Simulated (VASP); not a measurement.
# RbO3 in VASP: a series of runs, part 2 of 2

VASP 6.6.1. Earlier steps stand in the parts before.

## (3) Single point, PBE, collinear spin, typed start (species swapped into a sheet of the PrO3 type)

Input file INCAR:

```
PREC = Accurate
ENCUT = 520
EDIFF = 1E-6
ISMEAR = 0
SIGMA = 0.1
LREAL = False
LASPH = True
NELM = 150
ALGO = Fast
ISIF = 2
LWAVE = False
LCHARG = False
ISPIN = 2
MAGMOM = 0 1 1 1
LORBIT = 11
LDIPOL = True
IDIPOL = 3
DIPOL = 0.5 0.5 0.500
GGA = PE
NBANDS = 26
```

Input file KPOINTS:

```
regular mesh
0
Gamma
  6 4 1
```

Input file POSCAR:

```
RbO3
1.0
    3.7152356900      0.0000000000      0.0000000000
    0.0000000000      4.7344163600      0.0000000000
    0.0000000000      0.0000000000     17.0000000000
Rb O
1 3
Direct
    0.0000000000      0.0000000000      0.5000000000
    0.0000000000      0.5000000000      0.5000000000
    0.5000000000      0.0000000000      0.4143190400
    0.5000000000      0.0000000000      0.5856809600
```

Potentials or basis: VASP PAW PBE potentials, release 64 (Rb_sv, O).

Run with:

```sh
$ cat potpaw_PBE.64/Rb_sv/POTCAR potpaw_PBE.64/O/POTCAR > POTCAR
$ mpirun -np 1 vasp_std > vasp.out
```

OUTCAR:

```text
PREC = Accurate
   ENCUT = 520
   EDIFF = 1E-6
   ISMEAR = 0
   LREAL = False
   LASPH = True
   NELM = 150
   ISIF = 2
   ISPIN = 2
   LORBIT = 11
   GGA = PE

 ion  position               nearest neighbor table
   1  0.000  0.000  0.500-   3 2.36   4 2.36   3 2.36   4 2.36   2 2.37   2 2.37
   2  0.000  0.500  0.500-   1 2.37   1 2.37
   3  0.500  0.000  0.414-   1 2.36   1 2.36
   4  0.500  0.000  0.586-   1 2.36   1 2.36

  LATTYP: Found a simple orthorhombic cell.
 ALAT       =     3.7152356900
 B/A-ratio  =     1.2743246338
 C/A-ratio  =     4.5757527701

  Lattice vectors:

 A1 = (   3.7152356900,   0.0000000000,   0.0000000000)
 A2 = (   0.0000000000,   4.7344163600,   0.0000000000)
 A3 = (   0.0000000000,   0.0000000000,  17.0000000000)

Analysis of symmetry for initial positions (statically):
=====================================================================
 Subroutine PRICEL returns:
 Original cell was already a primitive cell.

 Routine SETGRP: Setting up the symmetry group for a
 simple orthorhombic supercell.

 Subroutine GETGRP returns: Found  8 space group operations
 (whereof  8 operations were pure point group operations)
 out of a pool of  8 trial point group operations.

The static configuration has the point symmetry D_2h.

Analysis of symmetry for dynamics (positions and initial velocities):
=====================================================================
 Subroutine PRICEL returns:
 Original cell was already a primitive cell.

 Routine SETGRP: Setting up the symmetry group for a
 simple orthorhombic supercell.

 Subroutine GETGRP returns: Found  8 space group operations
 (whereof  8 operations were pure point group operations)
 out of a pool of  8 trial point group operations.

The dynamic configuration has the point symmetry D_2h.

Analysis of structural, dynamic, and magnetic symmetry:
=====================================================================
 Subroutine PRICEL returns:
 Original cell was already a primitive cell.

 Routine SETGRP: Setting up the symmetry group for a
 simple orthorhombic supercell.

 Subroutine GETGRP returns: Found  8 space group operations
 (whereof  8 operations were pure point group operations)
 out of a pool of  8 trial point group operations.

The overall configuration has the point symmetry D_2h.

 Subroutine INISYM returns: Found  8 space group operations
 (whereof  8 operations are pure point group operations),
 and found     1 'primitive' translations

----------------------------------------------------------------------------------------

                                     Primitive cell

  volume of cell :     299.0210

  direct lattice vectors                    reciprocal lattice vectors
     3.715235690  0.000000000  0.000000000     0.269161928  0.000000000  0.000000000
     0.000000000  4.734416360  0.000000000     0.000000000  0.211219277  0.000000000
     0.000000000  0.000000000 17.000000000     0.000000000  0.000000000  0.058823529

  length of vectors
     3.715235690  4.734416360 17.000000000     0.269161928  0.211219277  0.058823529

  position of ions in fractional coordinates (direct lattice)
     0.000000000  0.000000000  0.500000000
     0.000000000  0.500000000  0.500000000
[... 75 lines left out ...]
   ISYM   =      2    0-nonsym 1-usesym 2-fastsym
   POTIM  = 0.5000    time-step for ionic-motion
   TEBEG  =    0.0;   TEEND  =   0.0 temperature during run
   PSTRESS=    0.0 pullay stress
   NELECT =      27.0000    total number of electrons
   NUPDOWN=      -1.0000    fix difference up-down
   EMIN   =  10.00;   EMAX   =-10.00  energy-range for DOS
   EFERMI =   0.00;   METHOD = LEGACY
   ISMEAR =     0;   SIGMA  =   0.10  broadening in eV -4-tet -1-fermi 0-gaus
   EFERMI_NEDOS =   21; number of points for ismear=-14 and -15
   IALGO  =     68    algorithm
   IMIX   =      4    mixing-type and parameters
     AMIX     =   0.40;   BMIX     =  1.00
     AMIX_MAG =   1.60;   BMIX_MAG =  1.00
  volume/ion in A,a.u.               =      74.76       504.47
  Fermi-wavevector in a.u.,A,eV,Ry     =   0.734450  1.387909  7.339209  0.539417
  Thomas-Fermi vector in A             =   1.827406
   LORBIT       =     11    0 simple, 1 ext, 2 COOP (PROOUT), +10 PAW based schemes
   GGA     = PE    functional components
   LHFCALC =     F    Hartree Fock is set to
   AEXX    =    0.0000 exact exchange contribution
   IVDW    =     0    specifies the selected vdW correction
   LEPSILON=     F    determine dielectric tensor
   LRPA    =     F    only Hartree local field effects (RPA)
 spin polarized calculation
 RMM-DIIS sequential band-by-band and
 Gauss-broadening in eV      SIGMA  =   0.10
  energy-cutoff  :      520.00
  volume of cell :      299.02
 maximum number of plane-waves:      8092
 NGX is ok and might be reduce to    28
   NGX = 13   NGY = 17   NGZ = 63

 dipolmoment           0.000000      0.000000      0.000000 electrons x Angstroem

 number of electron      26.9999993 magnetization       5.0000231

 dipolmoment           0.000000      0.000000     -0.000000 electrons x Angstroem

 Free energy of the ion-electron system (eV)
  ---------------------------------------------------
  ext. energy  EPLUGINS =         0.00000000
  ---------------------------------------------------
  free energy    TOTEN  =       -10.06137865 eV

  energy without entropy =      -10.03539603  energy(sigma->0) =      -10.04838734

 E-fermi :  -6.0125     XC(G=0):  -2.6212

 val. band max:       -6.0142117549   @ k =   0.5000   0.5000   0.0000
 cond. band min:      -5.9918499499   @ k =   0.3333   0.0000   0.0000
 fundamental gap:      0.0223618050
 Fermi energy:        -6.0125408033

 spin component 1

 k-point     1 :       0.0000    0.0000    0.0000
  band No.  band energies     occupation
      1     -30.1348      1.00000
      2     -23.5931      1.00000
      3     -23.5222      1.00000
      4     -23.2189      1.00000
      5     -15.0514      1.00000
      6     -14.4302      1.00000
[... 325 lines left out ...]
     24       5.1732      0.00000
     25       5.2575      0.00000
 Fermi energy:        -6.0125408033

 spin component 2

 k-point     1 :       0.0000    0.0000    0.0000
  band No.  band energies     occupation
      1     -29.7925      1.00000
      2     -21.1229      1.00000
      3     -20.8911      1.00000
      4     -20.7213      1.00000
      5     -14.5237      1.00000
      6     -14.0179      1.00000
[... 325 lines left out ...]
     24       5.4117      0.00000
     25       5.5604      0.00000
 [bands above 25 left out]

------------------------ aborting loop because EDIFF is reached ----------------------------------------

 vacuum level on the upper side and lower side of the slab       (xc-potential included)        -0.116        -0.116

  FORCE on cell =-STRESS in cart. coord.  units (eV):
  Direction    XX          YY          ZZ          XY          YZ          ZX
  --------------------------------------------------------------------------------------
  -------------------------------------------------------------------------------------
  Total        7.0119546      4.2744809      2.5391888      0.0000000      0.0000000      0.0000000
  in kB       37.5705836     22.9029922     13.6051660      0.0000000      0.0000000      0.0000000
  external PRESSURE =      24.6929139 kB  Pullay stress =       0.0000000 kB

 VOLUME and BASIS-vectors are now :
 -----------------------------------------------------------------------------
  energy-cutoff  :      520.00
  volume of cell :      299.02
      direct lattice vectors                 reciprocal lattice vectors
     3.715235690  0.000000000  0.000000000     0.269161928  0.000000000  0.000000000
     0.000000000  4.734416360  0.000000000     0.000000000  0.211219277  0.000000000
     0.000000000  0.000000000 17.000000000     0.000000000  0.000000000  0.058823529

 POSITION                                       TOTAL-FORCE (eV/Angst)
 -----------------------------------------------------------------------------------
      0.00000      0.00000      8.50000         0.000000      0.000000      0.000000
      0.00000      2.36721      8.50000         0.000000      0.000000      0.000000
      1.85762      0.00000      7.04342         0.000000      0.000000     -0.896428
      1.85762      0.00000      9.95658         0.000000      0.000000      0.896428
 -----------------------------------------------------------------------------------
    total drift:                                0.000000      0.000000      0.000000

  FREE ENERGIE OF THE ION-ELECTRON SYSTEM (eV)
  ---------------------------------------------------
  free  energy   TOTEN  =       -10.0613786503 eV

  energy  without entropy=      -10.0353960310  energy(sigma->0) =      -10.04838734

 vacuum level on the upper side and lower side of the slab         1.209         1.209

 total charge

# of ion       s       p       d       tot
------------------------------------------
    1        1.973   5.258   0.133   7.364
    2        1.619   3.062   0.000   4.681
    3        1.621   3.064   0.000   4.684
    4        1.621   3.064   0.000   4.684
--------------------------------------------------
tot          6.833  14.447   0.133  21.413

 magnetization (x)

# of ion       s       p       d       tot
------------------------------------------
    1        0.000   0.260  -0.011   0.250
    2        0.015   1.268   0.000   1.283
    3        0.014   1.267   0.000   1.281
    4        0.014   1.267   0.000   1.281
--------------------------------------------------
tot          0.043   4.063  -0.011   4.095
```

stdout:

```text
POSCAR found type information on POSCAR RbO
 POSCAR found :  2 types and       4 ions
 scaLAPACK will be used
 LDA part: xc-table for (Slater+PW92), standard interpolation
 POSCAR, INCAR and KPOINTS ok, starting setup
 FFT: planning ... GRIDC
 FFT: planning ... GRID_SOFT
 FFT: planning ... GRID
 WAVECAR not read
 entering main loop
```

Wall time 5.9 min (1 thread of Intel Xeon Platinum 8488C (Sapphire Rapids), shared host); peak memory 0.48 GiB.

What came out:

```yaml
Free_energy: -10.0614 eV
Largest_force: 0.896 eV/Å
Band_gap_on_the_k_mesh: none (metal or under the smearing width)
Net_moment: 5.00 μB per cell
Site_moments: Rb +0.25; O +1.28 μB
Valence_electrons_inside_the_program's_atomic_spheres: Rb 7.36; O 4.68
```

Forces on the atoms (eV/Å):
```
Rb   0.000  0.000  0.000
O    0.000  0.000  0.000
O    0.000  0.000 -0.896
O    0.000  0.000  0.896
```
